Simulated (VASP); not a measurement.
All values below come from PBE GGA, VASP's PBE PAW potentials (set 64) (plane waves; VASP).

A VASP calculation is set up with these files.

KPOINTS:
```
kpoints
0
G
11 11 6
0 0 0
```

**POSCAR**
```
HfS2
1
    1.5928815601    -2.7589448591    -0.0000000000
    1.5928815601     2.7589448591     0.0000000000
   -0.0000000000    -0.0000000000     5.0373696992
Hf S
1 2
Direct
  0.0000000000   0.0000000000   0.0000000000
  0.3333330000   0.6666670000   0.3073919631
  0.6666670000   0.3333330000   0.6926080369
```

### INCAR
```
PREC = Accurate
ISIF = 3   # ions, shape and volume
NELM = 100
LWAVE = F
PSTRESS = 450
IBRION = 2   # conjugate gradients
EDIFFG = -0.02   # ionic stop
SYSTEM = HfS2
NSW = 40   # most ionic steps
ALGO = Normal
GGA = PE
SIGMA = 0.1   # width (eV)
LREAL = F   # projection in real space or not
LCHARG = F
ISMEAR = 1   # Methfessel-Paxton
LASPH = T   # aspherical one-centre terms
LMAXMIX = 6
EDIFF = 1E-6   # SCF stop (eV)
ENCUT = 500   # plane-wave cut-off (eV)
```

POTCAR, in this order: Hf_pv S (PBE.64 set). Program: vasp_std.

Without a dispersion term in the relaxation, distances and binding between the weakly bound layers, chains or molecules are unreliable, and so is what depends on them. Unless said otherwise, spin-orbit coupling is left out, though it shifts the bands of the heavy elements here.

### Question
Estimate the energy per atom (σ→0) and band gap (on the k-mesh).

### Answer

- energy per atom (σ→0) = -6.855 eV/atom
- band gap (on the k-mesh) = none (metal, semimetal or under 0.01 eV)

OSZICAR:
```
...
DAV:   7    -0.206183371018E+02    0.38656E-01   -0.14277E+00  3199   0.779E+00    0.308E+00
DAV:   8    -0.205690560309E+02    0.49281E-01   -0.32527E-01  3206   0.382E+00    0.230E+00
DAV:   9    -0.205646469959E+02    0.44090E-02   -0.29945E-02  3409   0.106E+00    0.843E-01
DAV:  10    -0.205644825794E+02    0.16442E-03   -0.20956E-03  3220   0.303E-01    0.325E-01
DAV:  11    -0.205644330902E+02    0.49489E-04   -0.31152E-04  3374   0.113E-01    0.655E-02
DAV:  12    -0.205644375601E+02   -0.44699E-05   -0.35085E-05  3409   0.417E-02    0.141E-02
DAV:  13    -0.205644375691E+02   -0.89681E-08   -0.60729E-06  3318   0.159E-02
   1 F= -.81289660E+01 E0= -.81289566E+01  d E =-.812897E+01
```

The compound is HfS2 in the 1T layered structure. It was relaxed first under an external pressure of 45 GPa. Other structures, which may be more stable at this pressure, were not compared. With PSTRESS set, F and E0 in the last line of OSZICAR include the pressure-volume term, so they are enthalpies per cell; the energy per atom above leaves that term out.
